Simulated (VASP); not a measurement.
Input:

```yaml
crystal:
  lattice:
    - [0.00000, 4.15583, 4.15583]
    - [4.15583, 0.00000, 4.15583]
    - [4.15583, 4.15583, 0.00000]
  atoms:
    - { symbol: Ge, position: [0.63019, 0.62273, 0.61426] }
    - { symbol: Ge, position: [0.13391, 0.62935, 0.64111] }
    - { symbol: Ge, position: [0.60582, 0.60721, 0.14827] }
    - { symbol: Ge, position: [0.63054, 0.10974, 0.62078] }
    - { symbol: Ge, position: [0.98361, 0.00112, 0.00187] }
    - { symbol: Ge, position: [0.27009, 0.25049, 0.22190] }
    - { symbol: N, position: [0.36669, 0.86125, 0.40285] }
    - { symbol: N, position: [0.85798, 0.89859, 0.84852] }
    - { symbol: N, position: [0.84699, 0.38441, 0.39488] }
    - { symbol: N, position: [0.87131, 0.85555, 0.40062] }
    - { symbol: N, position: [0.38117, 0.38587, 0.85208] }
    - { symbol: N, position: [0.40802, 0.87430, 0.85849] }
    - { symbol: N, position: [0.38647, 0.39301, 0.37080] }
    - { symbol: N, position: [0.87723, 0.37638, 0.87356] }
```

Method: revPBE GGA, VASP's PBE PAW potentials (set 64) (plane waves; VASP). Numerical set-up: LREAL = Auto, 400 eV cut-off, 3×3×3 Γ-centred mesh, Gaussian smearing of 0.010 eV, potentials Ge_d N.

At this cut-off the stress carries a Pulay error, which pulls relaxed volumes low.

Predict the energy per atom (σ→0), pressure.

```json
{
 "energy per atom (σ→0)": "-594.1 kJ/mol of atoms",
 "pressure": "21.4 kbar"
}
```

Only differences to runs with the same potentials and settings are physical.

The structure comes from a computed database's Ge3N4 entry; how it stands against other phases isn't given here. The cell was not relaxed at this level, atoms are displaced from their ideal sites. The k-mesh is coarse (spacing up to 0.44 per Å, 2π included), so the numbers may not be converged in it.
